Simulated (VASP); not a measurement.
# Results of a VASP single-point calculation on LaAs (strained zincblende)

POSCAR

```
La As
 1.0000000000000000
     0.0000000000000000    3.3661302446999999    3.4603535442000002
     3.3661302446999999    0.0000000000000000    3.4603535442000002
     3.3661302446999999    3.3661302446999999    0.0000000000000000
 La  As
   1   1
Cartesian
  0.0000000000000000  0.0000000000000000  0.0000000000000000
  1.6830651223499999  1.6830651223499999  1.7301767721000001
```

- gap between bands v and c: 1.64 eV
- least direct gap: 1.64 eV

Band v is the last that the valence electrons fill when counted band by band, and c is the next. Levels in eV from the top of v:

```json
{"point": "Γ", "v−1": "-1.20", "v": "-1.20", "c": "1.96", "c+1": "3.09"}
{"point": "X", "v−1": "-0.02", "v": "-0.02", "c": "1.68", "c+1": "2.86"}
{"point": "K", "v−1": "-0.42", "v": "-0.31", "c": "1.71", "c+1": "2.96"}
{"point": "L", "v−1": "-0.86", "v": "-0.78", "c": "2.71", "c+1": "2.95"}
{"point": "W", "v−1": "-0.96", "v": "0.00", "c": "1.64", "c+1": "2.80"}
```

Which of these levels of theory gave these results?
A. PBE
B. r²SCAN
C. PBE with spin–orbit coupling
D. PBEsol
E. PBE0
F. LDA
G. HSE06

B.

The INCAR was:

```
NSW = 0
EDIFF = 1E-7
LASPH = .TRUE.
NELM = 120
LWAVE = .FALSE.
ISIF = 2
LREAL = .FALSE.
PREC = Accurate
METAGGA = R2SCAN
SIGMA = 0.01
ENCUT = 520
ISMEAR = 0
LCHARG = .TRUE.
LELF = .TRUE.
NBANDS = 15
IBRION = -1
ALGO = Normal
```

The r2SCAN single point behind this (2 atoms in its input) took 2.4 min of wall time on one MPI rank of Intel Xeon Platinum 8488C. Command: `mpirun -np 1 vasp_std`. The host was shared with other jobs.
